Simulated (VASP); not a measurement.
All values below come from LDA (Ceperley-Alder, Perdew-Zunger), VASP's LDA PAW potentials (set 64) (plane waves; VASP).

VASP ran on this input.

**KPOINTS**
```
Automatic mesh
0
Gamma
11 11 6
0 0 0
```

INCAR:
```
ISPIN = 2   ! spin-polarised
IBRION = 2
LREAL = F   ! projection in real space or not
LWAVE = F
EDIFF = 1E-6
PREC = Accurate
LMAXMIX = 4
SYSTEM = MnAs
ISMEAR = 1   ! Methfessel-Paxton
LCHARG = F
ENCUT = 500   ! plane-wave cut-off (eV)
LORBIT = 10
SIGMA = 0.1   ! width (eV)
ALGO = Normal   ! blocked Davidson
NELM = 100   ! most electronic steps
NSW = 40
PSTRESS = 300   ! kbar
MAGMOM = 2*1.8 2*-0.1
LASPH = T   ! aspherical one-centre terms
ISIF = 3
EDIFFG = -0.02   ! ionic stop
```

File POSCAR:
```
MnAs
1.0
  1.5690817580  -2.7177275591   0.0000000000
  1.5690817580   2.7177275591   0.0000000000
  0.0000000000   0.0000000000   5.4679791620
Mn As
2 2
Cartesian
  0.0000000000   0.0000000000   2.7339895810
  0.0000000000   0.0000000000   0.0000000000
  1.5690817580   0.9059109982   1.3669947905
  1.5690817580  -0.9059109982   4.1009843715
```

POTCAR, in this order: Mn_pv As (LDA.64 set). Program: vasp_std.

Output of the run:

### OSZICAR
```
       N       E                     dE             d eps       ncg     rms          rms(c)
DAV:   1     0.360470344696E+03    0.36047E+03   -0.19315E+04  6288   0.170E+03
DAV:   2    -0.131544176963E+02   -0.37362E+03   -0.36280E+03  6256   0.479E+02
DAV:   3    -0.328643409897E+02   -0.19710E+02   -0.19321E+02  7384   0.119E+02
DAV:   4    -0.332008849644E+02   -0.33654E+00   -0.33615E+00  6528   0.156E+01
DAV:   5    -0.332055993117E+02   -0.47143E-02   -0.47142E-02  7256   0.199E+00    0.255E+01
DAV:   6    -0.332687255532E+02   -0.63126E-01   -0.31979E+01  6616   0.630E+01    0.141E+01
DAV:   7    -0.311934849725E+02    0.20752E+01   -0.14463E+01  6360   0.440E+01    0.825E+00
DAV:   8    -0.310332995788E+02    0.16019E+00   -0.80990E-01  6336   0.813E+00    0.196E+00
DAV:   9    -0.310293656927E+02    0.39339E-02   -0.41668E-02  7080   0.189E+00    0.588E-01
DAV:  10    -0.310290439970E+02    0.32170E-03   -0.23366E-03  6360   0.359E-01    0.302E-01
DAV:  11    -0.310288208330E+02    0.22316E-03   -0.77881E-04  6744   0.244E-01    0.767E-02
DAV:  12    -0.310288466457E+02   -0.25813E-04   -0.42301E-05  6648   0.698E-02    0.360E-02
DAV:  13    -0.310288482141E+02   -0.15684E-05   -0.13857E-05  5896   0.346E-02    0.122E-02
DAV:  14    -0.310288479776E+02    0.23646E-06   -0.28563E-06  4288   0.137E-02
   1 F= -.22296742E+02 E0= -.22297340E+02  d E =-.222967E+02  mag=     1.0962
       N       E                     dE             d eps       ncg     rms          rms(c)
DAV:   1    -0.312795095137E+02   -0.25066E+00   -0.18061E+00  6376   0.178E+01    0.380E+00
DAV:   2    -0.313007919923E+02   -0.21282E-01   -0.19610E+00  6440   0.162E+01    0.354E+00
DAV:   3    -0.311462597994E+02    0.15453E+00   -0.53358E-01  6424   0.862E+00    0.492E-01
DAV:   4    -0.311440599087E+02    0.21999E-02   -0.19804E-02  6168   0.725E-01    0.349E-01
DAV:   5    -0.311432853927E+02    0.77452E-03   -0.25605E-03  7064   0.572E-01    0.114E-01
DAV:   6    -0.311432217538E+02    0.63639E-04   -0.16243E-04  6632   0.919E-02    0.732E-02
DAV:   7    -0.311432165462E+02    0.52077E-05   -0.48856E-05  6392   0.604E-02    0.140E-02
DAV:   8    -0.311432140380E+02    0.25082E-05   -0.78634E-06  6096   0.279E-02    0.345E-03
DAV:   9    -0.311432140812E+02   -0.43230E-07   -0.76699E-07  3112   0.769E-03
   2 F= -.22293100E+02 E0= -.22293754E+02  d E =0.364165E-02  mag=     1.1652
       N       E                     dE             d eps       ncg     rms          rms(c)
DAV:   1    -0.311311415993E+02    0.12072E-01   -0.91723E-01  6424   0.126E+01    0.271E+00
DAV:   2    -0.311347823978E+02   -0.36408E-02   -0.90979E-01  6456   0.111E+01    0.244E+00
DAV:   3    -0.310646730355E+02    0.70109E-01   -0.26109E-01  6456   0.613E+00    0.374E-01
DAV:   4    -0.310631640547E+02    0.15090E-02   -0.10582E-02  6192   0.578E-01    0.190E-01
DAV:   5    -0.310630295719E+02    0.13448E-03   -0.50114E-04  7048   0.243E-01    0.754E-02
DAV:   6    -0.310630112578E+02    0.18314E-04   -0.62341E-05  6160   0.468E-02    0.479E-02
DAV:   7    -0.310630079951E+02    0.32628E-05   -0.23048E-05  6448   0.376E-02    0.716E-03
DAV:   8    -0.310630075624E+02    0.43270E-06   -0.11313E-06  3568   0.112E-02
   3 F= -.22297414E+02 E0= -.22298046E+02  d E =-.672000E-03  mag=     1.1162
```

File OUTCAR:
```
------------------------ aborting loop because EDIFF is reached ----------------------------------------
  FORCE on cell =-STRESS in cart. coord.  units (eV):
  Direction    XX          YY          ZZ          XY          YZ          ZX
  --------------------------------------------------------------------------------------
  Total        8.7589995      8.7589874      8.7519680      0.0000000      0.0000000     -0.0000000
  in kB      299.7743101    299.7738960    299.5336605      0.0000000      0.0000000     -0.0000000
  external PRESSURE =      -0.3060445 kB  Pullay stress =     300.0000000 kB
  volume of cell :       46.81
      direct lattice vectors                 reciprocal lattice vectors
     1.570979307 -2.721014098 -0.000000000     0.318272811 -0.183755020  0.000000000
     1.570979307  2.721014098 -0.000000000     0.318272811  0.183755020  0.000000000
    -0.000000000  0.000000000  5.475697120     0.000000000  0.000000000  0.182625149
 POSITION                                       TOTAL-FORCE (eV/Angst)
 -----------------------------------------------------------------------------------
     -0.00000      0.00000      2.73785         0.000000     -0.000000     -0.000000
     -0.00000      0.00000      0.00000         0.000000     -0.000000     -0.000000
      1.57098      0.90701      1.36892        -0.000000      0.000000     -0.000000
      1.57098     -0.90701      4.10677         0.000000     -0.000000      0.000000
 -----------------------------------------------------------------------------------
    total drift:                               -0.000000     -0.000000     -0.000000
  FREE ENERGIE OF THE ION-ELECTRON SYSTEM (eV)
  ---------------------------------------------------
  free  energy   TOTEN  =       -31.0630075624 eV

  energy  without entropy=      -31.0649052042  energy(sigma->0) =      -31.06364011
  enthalpy is  TOTEN    =       -22.2974137456 eV   P V=        8.7655938168

 total charge

# of ion       s       p       d       tot
------------------------------------------
    1        0.347   6.399   5.566  12.312
    2        0.347   6.399   5.566  12.312
    3        1.219   1.690   0.152   3.061
    4        1.219   1.690   0.152   3.061
--------------------------------------------------
tot          3.131  16.177  11.437  30.746

 magnetization (x)

# of ion       s       p       d       tot
------------------------------------------
    1        0.009  -0.001   0.579   0.588
    2        0.009  -0.001   0.579   0.588
    3       -0.003  -0.025  -0.001  -0.028
    4       -0.003  -0.025  -0.001  -0.028
--------------------------------------------------
tot          0.014  -0.051   1.155   1.119

 reached required accuracy - stopping structural energy minimisation
```
(Selected blocks of OUTCAR.)

**CONTCAR**
```
MnAs
   1.00000000000000
     1.5709793071150033   -2.7210140982132147   -0.0000000000000000
     1.5709793071150033    2.7210140982132147   -0.0000000000000000
    -0.0000000000000000    0.0000000000000000    5.4756971199328532
  Mn              As
     2     2
Direct
     0.0000000000000000    0.0000000000000000    0.5000000000000000
     0.0000000000000000    0.0000000000000000    0.0000000000000000
     0.3333330000000032    0.6666669999999968    0.2500000000000000
     0.6666669999999968    0.3333330000000032    0.7500000000000000
```

### OUTCAR
```
 val. band max:       11.2010676185   @ k =   0.3636   0.0909   0.3333

 cond. band min:      11.2057060385   @ k =   0.3636   0.1818   0.3333


 Fermi energy:        11.2044013022

 spin component 1

 k-point     1 :       0.0000    0.0000    0.0000
  band No.  band energies     occupation
      1     -36.8433      1.00000
      2     -36.6496      1.00000
      3     -36.5975      1.00000
      4     -36.5975      1.00000
      5     -36.5777      1.00000
      6     -36.5776      1.00000
      7      -4.5921      1.00000
      8      -1.3315      1.00000
      9       2.6289      1.00000
     10       7.1130      1.00000
     11       7.1130      1.00000
     12       7.6094      1.00000
     13       9.2523      1.00000
     14       9.2523      1.00000
     15       9.3191      1.00000
     16       9.3191      1.00000
     17      10.6676      1.00000
     18      10.6676      1.00000
     19      12.0360     -0.00000
     20      12.5343     -0.00000
     21      13.6312      0.00000
     22      13.6313      0.00000
     23      17.4684      0.00000
     24      17.4684      0.00000

 k-point     2 :       0.0909   -0.0000    0.0000
  band No.  band energies     occupation
      1     -36.8418      1.00000
      2     -36.6488      1.00000
      3     -36.6035      1.00000
      4     -36.5990      1.00000
      5     -36.5829      1.00000
      6     -36.5787      1.00000
      7      -4.4281      1.00000
      8      -1.2663      1.00000
      9       2.8106      1.00000
     10       6.9467      1.00000
     11       7.1458      1.00000
     12       7.5999      1.00000
     13       8.9872      1.00000
     14       9.0079      1.00000
     15       9.1302      1.00000
     16       9.4062      1.00000
     17      10.4947      1.00000
     18      10.6595      1.00000
     19      12.0264     -0.00000
     20      13.0824     -0.00000
     21      13.0985     -0.00000
     22      13.5622      0.00000
...
```

The compound is MnAs in the NiAs type structure. This run relaxes it under an external pressure of 30 GPa. Symmetry was kept, so distortions that lower it aren't found.
